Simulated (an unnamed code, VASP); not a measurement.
**KZnBrF2 in two plane-wave programs**

Wanted: the spread between two codes on one cell, functional and k mesh. The cell is invented: As first built, before any earlier steps moved the atoms or strained the cell (in the runner's words): Br for half of the F in the KZnF3 structure of space group Pm-3m. It may not be a known or stable phase. The two relaxations start from unlike cells of this crystal (the structure described is the unnamed code's start), so only their ends are compared.

Main program and level: unnamed code; plane waves, with VASP 6.6.1 beside it; PBEsol.

### 1. The starting structure

Symmetry: P4/mmm, No. 123, tetragonal system. Conventional cell: a = 4.295 Å, b = 4.295 Å, c = 4.295 Å, α = 90.00°, β = 90.00°, γ = 90.00°. Nearest to K lie 8 F at 3.04 Å and 4 Br at 3.04 Å. Nearest to Zn lie 4 F at 2.15 Å and 2 Br at 2.15 Å. Nearest to F lie 2 Zn at 2.15 Å and 4 K at 3.04 Å. Nearest to Br lie 2 Zn at 2.15 Å and 4 K at 3.04 Å. It derives from KZnF3. As first built, before any earlier steps moved the atoms or strained the cell (in the runner's words): Br for half of the F in the KZnF3 structure of space group Pm-3m. Farther neighbours and most contacts between anions are not listed.

### 2. The unnamed code: relaxation of cell and atoms, PBEsol

The unnamed code runs on its default PAW (the set named soft_2) files.

The relaxed volume is the usual yardstick between codes: in a stiff, nearly cubic crystal its relative difference is about their pressure difference at one cell divided by the bulk modulus.

The input, input.yaml:

```yaml
crystal:
  lattice:
    - [4.2947805296, 0.0, 0.0]
    - [0.0, 4.2947805296, 0.0]
    - [0.0, 0.0, 4.2947805296]
  atoms:
    - { symbol: K, position: [0.0, 0.0, 0.0] }
    - { symbol: Zn, position: [0.5, 0.5, 0.5] }
    - { symbol: F, position: [0.0, 0.5, 0.5] }
    - { symbol: Br, position: [0.5, 0.0, 0.5] }
    - { symbol: F, position: [0.5, 0.5, 0.0] }
kpoints:
  mp_grid: { grid: [6, 6, 6] }
scf:
  occupations: { method: gaussian, width: 0.03 }
hamiltonian:
  xc: pbesol
output:
  forces: true
  stress: true
relax:
  f_tol: 0.02
  max_steps: 60
  cell: {}
```

Started as:

```bash
> dft run input.yaml --threads 2 --pin off --max-ram 4096MiB --backend cpu --events-out ev --progress --plain --runs-dir out
```

Numbers of over 12 decimals in the logs are rounded to 6 here.

What it wrote:

```text
Engine: dft, aarch64-unknown-linux-gnu
Pseudopotentials: kind: paw
Pseudopotential: K, paw, valence charge 9, recommended cutoff 420 eV (normal), K.paw
Pseudopotential: Zn, paw, valence charge 12, recommended cutoff 420 eV (normal), Zn.paw
Pseudopotential: F, paw, valence charge 7, recommended cutoff 420 eV (normal), F.paw
Pseudopotential: Br, paw, valence charge 7, recommended cutoff 420 eV (normal), Br.paw
Functional definition: PBEsol
  exchange = pbesol_x
  correlation = pbesol_c
Crystal: 5 atoms, lattice volume = 79.218 Å³
Basis set: ecut = 420 eV, 1551 PW (Γ), exchange–correlation on 60×60×60 points (8 copies of the dense FFT grid, shifted against one another)
Bands: 26, of which v1, the nominal top of the filled ones, is band 21 counted from 1 (20 counted from 0)
Symmetry: 16 space group operations
Space group: P4/mmm (ITA 123), of the structure as read, at distance tolerance 4.3e-5 Å
k-points: 40 of 216
Non-local potential: K, projectors of the file, l = 0: 3, l = 1: 2, l = 2: 2
Non-local potential: Zn, projectors of the file, l = 0: 2, l = 1: 2, l = 2: 3, l = 3: 1
Non-local potential: F, projectors of the file, l = 0: 2, l = 1: 2, l = 2: 1
Non-local potential: Br, projectors of the file, l = 0: 2, l = 1: 2, l = 2: 2
PAW form: soft (Blöchl's): semilocal exchange-correlation on the pseudo side does not see the compensation charge
PAW frozen core: K, regenerated for the run's functional, and the local potential with it (the file was generated under x = pbe(κ = 0.804, μ = 0.219515), c = pbe(β = 0.066725))
PAW frozen core: Zn, regenerated for the run's functional, and the local potential with it (the file was generated under x = pbe(κ = 0.804, μ = 0.219515), c = pbe(β = 0.066725))
PAW frozen core: F, regenerated for the run's functional, and the local potential with it (the file was generated under x = pbe(κ = 0.804, μ = 0.219515), c = pbe(β = 0.066725))
PAW frozen core: Br, regenerated for the run's functional, and the local potential with it (the file was generated under x = pbe(κ = 0.804, μ = 0.219515), c = pbe(β = 0.066725))
PAW one-centre angular grid: K, 110 points (default); XC on 64 Gauss nodes
PAW one-centre angular grid: Zn, 590 points (default); XC on 64 Gauss nodes
PAW one-centre angular grid: F, 110 points (default); XC on 64 Gauss nodes
PAW one-centre angular grid: Br, 110 points (default); XC on 64 Gauss nodes
Initial density: superposition of atomic densities (neutral atoms: chi_scale 0, normalization atom), corrected by the library's trained network
Initial wavefunctions: pseudopotential atomic-orbital guess
Functional: x = pbesol(κ = 0.804, μ = 0.123457), c = pbesol(β = 0.046)
SCF iter   1: F=—  HF=-9137.562307 eV  |F-HF|=—  |Δ(HF+E_count)|=         —  Δρ=1.19e-2  dr2=7.55e-2  ethr=1.77e-3  ⟨swp⟩=7.1  Hψ=5528  notcnv=0
preconditioner: auto → Resta (q_TF=auto, 2.454 Å⁻¹)  ε∞=4.2  [insulator: Δε(μ)=2.471 eV  Ē_g=14.778 eV  σ=0.030 eV  W_gap=1.00  n_scr=18 (ndim 8)  ℏωp=26.4 eV  f_vac=0.029  D(μ)=0.00/eV (n_scr^D=0)  ε∞_Penn≈4.2]
SCF iter   2: F=—  HF=-9137.541064 eV  |F-HF|=—  |Δ(HF+E_count)|=   2.12e-2  Δρ=2.81e-3  dr2=3.56e-3  ethr=1.80e-4  ⟨swp⟩=2.0  Hψ=2318  notcnv=0  defer=38
SCF iter   3: F=—  HF=-9137.540224 eV  |F-HF|=—  |Δ(HF+E_count)|=   8.41e-4  Δρ=1.27e-3  dr2=1.47e-3  ethr=8.48e-6  ⟨swp⟩=2.0  Hψ=1647  notcnv=0  defer=38
SCF iter   4: F=—  HF=-9137.540067 eV  |F-HF|=—  |Δ(HF+E_count)|=   1.57e-4  Δρ=7.06e-4  dr2=2.85e-4  ethr=3.49e-6  ⟨swp⟩=2.0  Hψ=1577  notcnv=0  defer=38
SCF iter   5: F=—  HF=-9137.539916 eV  |F-HF|=—  |Δ(HF+E_count)|=   1.51e-4  Δρ=1.84e-4  dr2=3.67e-5  ethr=6.77e-7  ⟨swp⟩=2.0  Hψ=1556  notcnv=0  defer=38
SCF iter   6: F=—  HF=-9137.539917 eV  |F-HF|=—  |Δ(HF+E_count)|=   1.12e-6  Δρ=4.58e-5  dr2=1.70e-6  ethr=8.75e-8  ⟨swp⟩=2.0  Hψ=1686  notcnv=0  defer=38
SCF iter   7: F=-9137.539917 eV  HF=-9137.539917 eV  |F-HF|=4.72e-8  |Δ(HF+E_count)|=   2.05e-7  Δρ=1.16e-5  dr2=8.82e-8  ethr=2.38e-10  ⟨swp⟩=4.0  Hψ=5098  notcnv=0
SCF 1 converged in 7 iterations: F = -9137.539917 eV  dr2 = 8.82e-8
  greatest PAW one-centre occupation: 0.993 electrons in one spin orbital (limit 2), on the Zn atom at site 1 (counted from 0), in its partial waves of l = 2
relax step   1: F+E_penalty+E_count = -9137.53991723 eV  Δ(F+E_penalty+E_count) = +0.000e0 eV  max|allowed force component| = 2.075e-29 eV/Å  Δτ_max = 0.0000 Å  P = +11.782 GPa  Ω = 79.218 Å³  (7 SCF iters, dr2 threshold 1.00e-7 eV, accepted)
[...]
relax step  10: F+E_penalty+E_count = -9138.43225911 eV  Δ(F+E_penalty+E_count) = -4.376e-4 eV  max|allowed force component| = 1.026e-29 eV/Å  Δτ_max = 0.0000 Å  P = -0.003 GPa  Ω = 89.586 Å³  energy of the carried Pulay correction = -5.437e-3 eV  (5 SCF iters, dr2 threshold 5.49e-8 eV, accepted)
[...]
relax step  11: F+E_penalty+E_count = -9138.43904201 eV  Δ(F+E_penalty+E_count) = -6.783e-3 eV  max|allowed force component| = 1.235e-29 eV/Å  Δτ_max = 0.0000 Å  P = +0.036 GPa  Ω = 89.586 Å³  stress off target by 1.69e-1 GPa  SCF on the basis re-selected at this cell (its energy is not comparable with the rows above)  (7 SCF iters)
[...]
relax step  12: F+E_penalty+E_count = -9138.43895837 eV  Δ(F+E_penalty+E_count) = +8.364e-5 eV  max|allowed force component| = 5.049e-30 eV/Å  Δτ_max = 0.0000 Å  P = +0.003 GPa  Ω = 89.671 Å³  energy of the carried Pulay correction = -1.939e-4 eV  (5 SCF iters, dr2 threshold 7.12e-8 eV, accepted)
[...]
relax step  13: F+E_penalty+E_count = -9138.43921680 eV  Δ(F+E_penalty+E_count) = -2.584e-4 eV  max|allowed force component| = 3.708e-30 eV/Å  Δτ_max = 0.0000 Å  P = +0.004 GPa  Ω = 89.671 Å³  stress off target by 1.83e-2 GPa  SCF on the basis re-selected at this cell (its energy is not comparable with the rows above)  (7 SCF iters)
basis re-selected at this cell: Δ(F+E_penalty+E_count) = -2.584e-4 eV, ΔP = +0.001 GPa vs the last step (what re-selecting the basis moved, of the pressure what is left beyond the Pulay correction that the steps carried, after the strain that the cell walked since its last selection, with what the two solves' SCF thresholds leave and, on support functions, any second-order correction that the steps lacked; it is no m [...]
SCF converged after 7 iterations
Free energy (F): -9138.439217 eV
Harris-Foulkes:  -9138.439217 eV  (|F-HF|=5.46e-12)
Internal energy: -9138.439217 eV  (E = F + TS)
E sigma→0 (E₀):  -9138.439217 eV
Fermi energy:    4.719978 eV
--- Per-component energies (eV) ---
  E_band       = -161.577435
  E_kinetic    = 931.143413
  E_local      = -4008.232021  (includes V_loc(G=0)·N_el)
  E_nonlocal   = 854.976204
  E_hartree    = 1581.559790
  E_xc         = -687.361012
  E_vxc        = -522.177431  (∫ρ·V_xc dr)
  E_paw        = -5149.504543  (= ΣΔE_a)
  E_vpaw       = -580.410775  (= ΣTr[D̂ρ^β])
  E_aug_tail   = 0.003589  (compensation charges beyond the density's cutoff)
  E_ewald      = -2662.107034
  E_core_change = 1.082396  (= ΣΔE_core)
  E_smearing   = -0.000000  (= −TS)
  E_closure    = -0.000000  (closes the sum)
  Σ components = -9138.439217   (vs F -9138.439217, Δ=0.00e0)
--- Forces (eV/Å), atoms counted from 1 ---
  atom   1  K     -0.00000000     0.00000000     0.00000000
  atom   2  Zn    -0.00000000     0.00000000     0.00000000
  atom   3  F      0.00000000    -0.00000000     0.00000000
  atom   4  Br    -0.00000000    -0.00000000     0.00000000
  atom   5  F     -0.00000000     0.00000000    -0.00000000
  max |Σ_I F_I| component: 7.49e-30 eV/Å
--- Stress (GPa, compression-positive) ---
       -0.003475       0.000000       0.000000
        0.000000       0.018277       0.000000
        0.000000       0.000000      -0.003475
  P = ⅓ Tr σ = 0.0038 GPa (0.038 kbar)
--- Relaxed structure (10 steps of the walk, 10 accepted, 3 SCFs on fresh bases) ---
  F+E_penalty+E_count = -9138.43921680 eV   max|allowed force component| = 3.708e-30 eV/Å   (the final SCF, on the basis selected at the relaxed cell)
  cell:  # Å, volume = 89.6709 Å³
    - [4.221236, 0.0, 0]
    - [0.0, 5.032367, 0.0]
    - [0, 0.0, 4.221236]
  atoms:
    - { symbol: K, position: [0, 0.0, 0] }
    - { symbol: Zn, position: [0.5, 0.5, 0.5] }
    - { symbol: F, position: [0, 0.5, 0.5] }
    - { symbol: Br, position: [0.5, 0.0, 0.5] }
    - { symbol: F, position: [0.5, 0.5, 0] }
```

Elapsed: 27 s, on 2 threads of Arm Neoverse V2, shared host; peak memory 0.42 GiB.

### 3. VASP: relaxation of cell and atoms, PBEsol

Its own start cell and the same functional, mesh and smearing now go to VASP, with its own data sets.

Lines of VASP's logs that name or quote its potential files are left out.

The input, INCAR:

```
SYSTEM = KZnBrF2
PREC = Accurate
ENCUT = 600
EDIFF = 1E-07
NELM = 120
ISMEAR = 0
SIGMA = 0.03
LREAL = .FALSE.
ALGO = Normal
GGA = PS
NBANDS = 27
LORBIT = 11
LWAVE = .FALSE.
LCHARG = .FALSE.
ISIF = 3
IBRION = 2
NSW = 80
EDIFFG = -0.005
LASPH = .TRUE.
GGA_COMPAT = .FALSE.
NELMIN = 4
EFERMI = MIDGAP
KPAR = 2
```

The input, POSCAR:

```
KZnBrF2
1.0
    4.2309544695      0.0000000000      0.0000000000
    0.0000000000      5.0042927595      0.0000000000
    0.0000000000      0.0000000000      4.2309544695
K Zn F Br
1 1 2 1
Direct
    0.0000000000      0.0000000000      0.0000000000
    0.4999998836      0.4999998836      0.4999998836
    0.0000000000      0.4999998836      0.4999998836
    0.4999998836      0.4999998836      0.0000000000
    0.4999998836      0.0000000000      0.4999998836
```

The input, KPOINTS:

```
Automatic mesh
0
Gamma
6 6 6
0 0 0
```

PAW data sets: K_sv, Zn, F and Br (PBE family, release 64).

Started as:

```bash
> mpirun -np 2 vasp_std
```

What it wrote:

```text
[banner, memory and clock lines left out]
running    2 mpi-ranks, on    1 nodes
 distrk:  each k-point on    1 cores,    2 groups
 distr:  one band on    1 cores,    1 groups

 POSCAR found type information on POSCAR K ZnF Br
 POSCAR found :  4 types and       5 ions
|                                                                             |
|               ----> ADVICE to this user running VASP <----                  |
|                                                                             |
|     You enforced a specific xc type in the INCAR file but a different       |
|     [... a line on the potential file left out ...]
|     I HOPE YOU KNOW WHAT YOU ARE DOING!                                     |
|                                                                             |

 LDA part: xc-table for (Slater+PW92), standard interpolation
 POSCAR, INCAR and KPOINTS ok, starting setup
 FFT: planning ... GRIDC
 FFT: planning ... GRID_SOFT
 FFT: planning ... GRID
 WAVECAR not read
 entering main loop
       N       E                     dE             d eps       ncg     rms          rms(c)
DAV:   1     0.436206569279E+03    0.43621E+03   -0.22843E+04  2160   0.189E+03
DAV:   2     0.245928319776E+02   -0.41161E+03   -0.39495E+03  2470   0.451E+02
DAV:   3    -0.186976857134E+02   -0.43291E+02   -0.43019E+02  2492   0.149E+02
DAV:   4    -0.199770716060E+02   -0.12794E+01   -0.12755E+01  3402   0.239E+01
DAV:   6    -0.182378457853E+02    0.17625E+01   -0.58192E+00  3074   0.451E+01    0.624E+00
DAV:   7    -0.182571743314E+02   -0.19329E-01   -0.14025E+00  2394   0.729E+00    0.401E+00
DAV:   8    -0.182481948195E+02    0.89795E-02   -0.53163E-01  2733   0.814E+00    0.138E+00
DAV:   9    -0.182123095292E+02    0.35885E-01   -0.26543E-01  3130   0.996E+00    0.376E-01
DAV:  10    -0.182138947500E+02   -0.15852E-02   -0.27055E-02  2376   0.112E+00    0.351E-01
DAV:  11    -0.182120136207E+02    0.18811E-02   -0.74676E-03  2962   0.108E+00    0.820E-02
DAV:  12    -0.182121034473E+02   -0.89827E-04   -0.10368E-03  2541   0.250E-01    0.456E-02
DAV:  13    -0.182121263731E+02   -0.22926E-04   -0.45109E-05  2933   0.855E-02    0.203E-02
DAV:  14    -0.182121229938E+02    0.33793E-05   -0.64126E-05  3051   0.795E-02    0.101E-02
DAV:  15    -0.182121222199E+02    0.77390E-06   -0.78120E-06  2946   0.372E-02    0.586E-03
DAV:  16    -0.182121221644E+02    0.55486E-07   -0.63274E-07  2412   0.126E-02
   1 F= -.18212122E+02 E0= -.18212122E+02  d E =-.182121E+02
[...]
2 F= -.18212443E+02 E0= -.18212443E+02  d E =-.320905E-03
[...]
3 F= -.18212503E+02 E0= -.18212503E+02  d E =-.380918E-03
[...]
4 F= -.18212505E+02 E0= -.18212505E+02  d E =-.382873E-03
 curvature:  -0.94 expect dE=-0.108E-03 dE for cont linesearch -0.707E-07
 trial: gam= 0.21626 g(F)=  0.000E+00 g(S)=  0.114E-03 ort = 0.613E-05 (trialstep = 0.113E+01)
 search vector abs. value=  0.140E-03
 bond charge predicted
       N       E                     dE             d eps       ncg     rms          rms(c)
DAV:   1    -0.182132236492E+02   -0.71859E-03   -0.25305E-02  2180   0.147E+00    0.177E-01
DAV:   2    -0.182127568963E+02    0.46675E-03   -0.15918E-03  2640   0.512E-01    0.846E-02
DAV:   3    -0.182126114313E+02    0.14546E-03   -0.13821E-04  2785   0.129E-01    0.370E-02
DAV:   4    -0.182125874765E+02    0.23955E-04   -0.57451E-05  3235   0.633E-02    0.116E-02
DAV:   5    -0.182125881886E+02   -0.71214E-06   -0.81976E-06  2888   0.262E-02    0.348E-03
DAV:   6    -0.182125881852E+02    0.33924E-08   -0.10419E-06  2979   0.123E-02    0.116E-03
DAV:   7    -0.182125882313E+02   -0.46084E-07   -0.15175E-07  1743   0.263E-03
   5 F= -.18212588E+02 E0= -.18212588E+02  d E =-.831935E-04
 trial-energy change:   -0.000083  1 .order   -0.000084   -0.000131   -0.000036
 step:   1.5599(harm=  1.5599)  dis= 0.00000  next Energy=   -18.212595 (dE=-0.903E-04)
 reached required accuracy - stopping structural energy minimisation
```

(Continued in part 2 of 2.)

[Lines on the potential files, build, host, timing and source positions are cut from VASP's logs without a mark.]

[Logs are printed without paths, hosts, clocks, repeated set-up lines and the standing remarks that a program may print on its own settings, such as how far it seeks lower states.]

[Hosts, paths, dates, database ids (printed as entryN), source tags and the programs' standing remarks are cut or masked in the printed files.]

[VASP runs that did not converge can be left out without a line of their own.]
